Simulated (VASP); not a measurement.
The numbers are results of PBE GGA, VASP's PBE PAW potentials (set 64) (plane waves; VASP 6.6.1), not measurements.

Input for VASP

**KPOINTS**
```
Automatic mesh
0
Gamma
6 6 6
0 0 0
```

**INCAR**
```
# general
SYSTEM = Na2S
PREC   = Accurate
ENCUT  = 500
LREAL  = .False.
LASPH  = .True.

# electronic loop
EDIFF  = 1E-6
NELM   = 100
ALGO   = Normal

# smearing
ISMEAR = 0
SIGMA  = 0.05

# functional
GGA    = PE

# ions
IBRION = 2
NSW    = 40
ISIF   = 3
EDIFFG = -0.02

# output
LWAVE  = .False.
LCHARG = .False.
```

**POSCAR**
```
Na2S
1
   -0.0000000000     3.2744410634     3.2744410634
    3.2744410634    -0.0000000000     3.2744410634
    3.2744410634     3.2744410634     0.0000000000
Na S
2 1
Direct
  0.2500000000   0.2500000000   0.2500000000
  0.7500000000   0.7500000000   0.7500000000
  0.0000000000   0.0000000000   1.0000000000
```

POTCAR, in this order: Na_pv S (PBE.64 set). Program: vasp_std.

Output

**OSZICAR**
```
       N       E                     dE             d eps       ncg     rms          rms(c)
DAV:   1     0.144771178390E+03    0.14477E+03   -0.10485E+04   448   0.144E+03
DAV:   2     0.110939429168E+01   -0.14366E+03   -0.14116E+03   472   0.368E+02
DAV:   3    -0.105199522811E+02   -0.11629E+02   -0.11592E+02   544   0.102E+02
DAV:   4    -0.108226663696E+02   -0.30271E+00   -0.30245E+00   538   0.150E+01
DAV:   5    -0.108268518245E+02   -0.41855E-02   -0.41850E-02   564   0.210E+00    0.370E+00
DAV:   6    -0.100172917361E+02    0.80956E+00   -0.17977E+00   512   0.666E+00    0.299E+00
DAV:   7    -0.996455747287E+01    0.52734E-01   -0.23727E-01   492   0.245E+00    0.193E+00
DAV:   8    -0.997343796540E+01   -0.88805E-02   -0.17116E-02   454   0.126E+00    0.538E-01
DAV:   9    -0.997357828707E+01   -0.14032E-03   -0.81133E-04   592   0.240E-01    0.350E-01
DAV:  10    -0.997533838015E+01   -0.17601E-02   -0.27196E-03   448   0.319E-01    0.926E-02
DAV:  11    -0.997539848035E+01   -0.60100E-04   -0.11507E-04   508   0.106E-01    0.251E-02
DAV:  12    -0.997541288718E+01   -0.14407E-04   -0.42652E-05   448   0.332E-02    0.171E-02
DAV:  13    -0.997541224139E+01    0.64579E-06   -0.60199E-06   538   0.116E-02
   1 F= -.99754122E+01 E0= -.99754122E+01  d E =-.997541E+01
       N       E                     dE             d eps       ncg     rms          rms(c)
DAV:   1    -0.997857924557E+01   -0.31664E-02   -0.72393E-02   544   0.471E+00    0.367E-01
DAV:   2    -0.997637694203E+01    0.22023E-02   -0.36297E-03   544   0.735E-01    0.166E-01
DAV:   3    -0.997587261758E+01    0.50432E-03   -0.87276E-04   526   0.420E-01    0.708E-02
DAV:   4    -0.997581176857E+01    0.60849E-04   -0.33123E-05   528   0.490E-02    0.288E-02
DAV:   5    -0.997580220941E+01    0.95592E-05   -0.18380E-06   406   0.134E-02    0.110E-02
DAV:   6    -0.997580177846E+01    0.43095E-06   -0.25881E-07   224   0.934E-03
   2 F= -.99758018E+01 E0= -.99758018E+01  d E =-.389537E-03
```

OUTCAR:
```
------------------------ aborting loop because EDIFF is reached ----------------------------------------
  FORCE on cell =-STRESS in cart. coord.  units (eV):
  Direction    XX          YY          ZZ          XY          YZ          ZX
  --------------------------------------------------------------------------------------
  Total        0.0386714      0.0386714      0.0386714     -0.0000000      0.0000000      0.0000000
  in kB        0.8779464      0.8779464      0.8779464     -0.0000000      0.0000000      0.0000000
  external PRESSURE =       0.8779464 kB  Pullay stress =       0.0000000 kB
  volume of cell :       70.57
      direct lattice vectors                 reciprocal lattice vectors
     0.000000000  3.279951528  3.279951528    -0.152441277  0.152441277  0.152441277
     3.279951528  0.000000000  3.279951528     0.152441277 -0.152441277  0.152441277
     3.279951528  3.279951528  0.000000000     0.152441277  0.152441277 -0.152441277
 POSITION                                       TOTAL-FORCE (eV/Angst)
 -----------------------------------------------------------------------------------
      1.63998      1.63998      1.63998        -0.000000     -0.000000     -0.000000
      4.91993      4.91993      4.91993         0.000000      0.000000      0.000000
      0.00000      3.27995      3.27995         0.000000      0.000000     -0.000000
 -----------------------------------------------------------------------------------
    total drift:                                0.000000      0.000000      0.000000
  FREE ENERGIE OF THE ION-ELECTRON SYSTEM (eV)
  ---------------------------------------------------
  free  energy   TOTEN  =        -9.9758017785 eV

  energy  without entropy=       -9.9758017785  energy(sigma->0) =       -9.97580178

 reached required accuracy - stopping structural energy minimisation
```
(Selected blocks of OUTCAR.)

### CONTCAR
```
Na2S
   1.00000000000000
     0.0000000000000000    3.2799515277454261    3.2799515277454261
     3.2799515277454261    0.0000000000000000    3.2799515277454261
     3.2799515277454261    3.2799515277454261    0.0000000000000000
  Na              S
     2     1
Direct
     0.2500000000000000    0.2500000000000000    0.2500000000000000
     0.7500000000000000    0.7500000000000000    0.7500000000000000
     1.0000000000000000    0.0000000000000000    0.0000000000000000
```

### OUTCAR
```
 val. band max:        0.1521536221   @ k =   0.0000   0.0000   0.0000

 cond. band min:       2.6087849301   @ k =   0.0000   0.0000   0.0000


 Fermi energy:         0.4437635700

 k-point     1 :       0.0000    0.0000    0.0000
  band No.  band energies     occupation
      1     -22.1087      2.00000
      2     -22.1087      2.00000
      3     -22.1087      2.00000
      4     -22.0566      2.00000
      5     -22.0566      2.00000
      6     -22.0566      2.00000
      7      -9.9778      2.00000
      8       0.1522      2.00000
      9       0.1522      2.00000
     10       0.1522      2.00000
     11       2.6088      0.00000
     12       7.8641      0.00000
     13       7.8641      0.00000
     14       7.8641      0.00000

 k-point     2 :       0.1667    0.0000    0.0000
  band No.  band energies     occupation
      1     -22.1064      2.00000
      2     -22.1055      2.00000
      3     -22.1055      2.00000
      4     -22.0618      2.00000
      5     -22.0603      2.00000
      6     -22.0603      2.00000
      7      -9.9199      2.00000
      8      -0.4259      2.00000
      9       0.1178      2.00000
     10       0.1178      2.00000
     11       3.3670      0.00000
     12       7.4877      0.00000
     13       7.9634      0.00000
     14       7.9634      0.00000

 k-point     3 :       0.3333    0.0000    0.0000
  band No.  band energies     occupation
      1     -22.0998      2.00000
      2     -22.0964      2.00000
      3     -22.0963      2.00000
      4     -22.0744      2.00000
      5     -22.0703      2.00000
      6     -22.0703      2.00000
      7      -9.8001      2.00000
      8      -1.1794      2.00000
      9       0.0523      2.00000
     10       0.0523      2.00000
     11       4.4606      0.00000
     12       6.8666      0.00000
     13       7.5276      0.00000
     14       7.5277      0.00000

 k-point     4 :       0.5000    0.0000    0.0000
  band No.  band energies     occupation
...
```

The compound is Na2S in the antifluorite structure. This run relaxes it. Symmetry was kept, so distortions that lower it aren't found.
